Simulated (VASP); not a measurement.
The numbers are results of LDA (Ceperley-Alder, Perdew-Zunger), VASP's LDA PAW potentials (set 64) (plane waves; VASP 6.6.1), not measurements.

VASP input:

File POSCAR:
```
HgSe
1
    0.0000000000     3.0701009675     3.0701009675
    3.0701009675     0.0000000000     3.0701009675
    3.0701009675     3.0701009675     0.0000000000
Hg Se
1 1
Direct
  0.0000000000   0.0000000000   0.0000000000
  0.2500000000   0.2500000000   0.2500000000
```

**INCAR**
```
EDIFF = 1E-7   # SCF stop (eV)
ENCUT = 520   # plane-wave cut-off (eV)
ALGO = Normal
SYSTEM = HgSe
SIGMA = 0.1   # width (eV)
LCHARG = F
LMAXMIX = 6
PREC = Accurate
ISMEAR = 1   # Methfessel-Paxton
ISIF = 2   # forces and stress, cell fixed
LWAVE = F
LASPH = T
NELM = 100
LREAL = F
```

File KPOINTS:
```
Automatic mesh
0
Gamma
10 10 10
0 0 0
```

POTCAR, in this order: Hg Se (LDA.64 set). Program: vasp_std.

Unless said otherwise, spin-orbit coupling is left out, though it shifts the bands of the heavy elements here.

Task: Predict the energy per atom (σ→0), pressure, band gap (on the k-mesh).

Result: 
| Quantity | Value |
|---|---|
| energy per atom (σ→0) | -2.743 eV/atom |
| band gap (on the k-mesh) | none (metal, semimetal or under 0.01 eV) |
| pressure | -1.58 GPa |

**OSZICAR**
```
...
DAV:   7    -0.548984331883E+01    0.15396E-01   -0.11860E-01  1277   0.292E+00    0.261E+00
DAV:   8    -0.548640176206E+01    0.34416E-02   -0.16149E-02  1307   0.185E+00    0.206E-01
DAV:   9    -0.548608842906E+01    0.31333E-03   -0.18580E-03  1412   0.694E-01    0.603E-02
DAV:  10    -0.548607092329E+01    0.17506E-04   -0.12606E-04  1312   0.135E-01    0.300E-02
DAV:  11    -0.548607211453E+01   -0.11912E-05   -0.40564E-05  1372   0.854E-02    0.200E-02
DAV:  12    -0.548607017552E+01    0.19390E-05   -0.71063E-06  1352   0.391E-02    0.541E-03
DAV:  13    -0.548607021225E+01   -0.36727E-07   -0.38048E-07  1262   0.466E-03
   1 F= -.54860702E+01 E0= -.54861389E+01  d E =0.205930E-03
```

The compound is HgSe in the zinc blende structure. This cell is one point of a volume scan, at 1.03 of the reference volume.
